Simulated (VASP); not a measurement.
PtSe$_{2}$ (1T layered) is relaxed at rising pressure, each step from the one before. Symmetry mostly holds the structure type, and other phases were not tried. The mesh follows the cell, and a change of mesh leaves a small step in the series.

Here is the system:

PtSe2 is taken in the trigonal space group P-3m1 (No. 164), the CdI2 type structure, Pearson symbol hP3. Lattice parameters: a = 3.754 Å, b = 3.754 Å, c = 6.194 Å, α = 90.00°, β = 90.00°, γ = 120.00°. Pt on 1a sees 6 Se at 2.530 Å (octahedral). Se on 2d has 3 Pt at 2.530 Å (trigonal pyramidal). (Neighbours: up to the widest gap in distance over summed covalent radii, below 1.35, at either atom; cation-cation and far metal-metal contacts left out.)

The numbers are results of PBE GGA, VASP's PBE PAW potentials (set 64) (plane waves; VASP 6.6.1), not measurements. Run with 500 eV cut-off, Γ-centred meshes as listed, Gaussian smearing of 0.050 eV at 0 GPa and first-order Methfessel–Paxton smearing of 0.1 eV from 5 GPa up, potentials Pt Se.

Without a dispersion term in the relaxation, distances and binding between the weakly bound layers, chains or molecules are unreliable, and so is what depends on them. Here the layers lie much too far apart at 0 GPa, so the large drop in volume up to 5 GPa is mostly a fault of the functional.

```json
[
 {"P (GPa)": "0", "V (Å³/atom)": "25.19", "H − H(0) (eV/atom)": "0.000", "space group": "P-3m1", "k-mesh": "7×7×4"},
 {"P (GPa)": "5", "V (Å³/atom)": "19.53", "H − H(0) (eV/atom)": "0.653", "space group": "P-3m1", "k-mesh": "9×9×7"},
 {"P (GPa)": "10", "V (Å³/atom)": "___", "H − H(0) (eV/atom)": "___", "space group": "P-3m1", "k-mesh": "9×9×7"},
 {"P (GPa)": "20", "V (Å³/atom)": "17.22", "H − H(0) (eV/atom)": "2.358", "space group": "P-3m1", "k-mesh": "10×10×7"},
 {"P (GPa)": "30", "V (Å³/atom)": "16.35", "H − H(0) (eV/atom)": "3.404", "space group": "P-3m1", "k-mesh": "10×10×7"},
 {"P (GPa)": "45", "V (Å³/atom)": "___", "H − H(0) (eV/atom)": "___", "space group": "P-3m1", "k-mesh": "10×10×8"}
]
```

**Question.** Some entries are withheld; supply them.

**Answer.** 
- 10, V (Å³/atom): 18.55
- 10, H − H(0) (eV/atom): 1.247
- 45, V (Å³/atom): 15.38
- 45, H − H(0) (eV/atom): 4.887

Pressures at which the relaxation failed are left out.

The compound is PtSe2 in the 1T layered structure.
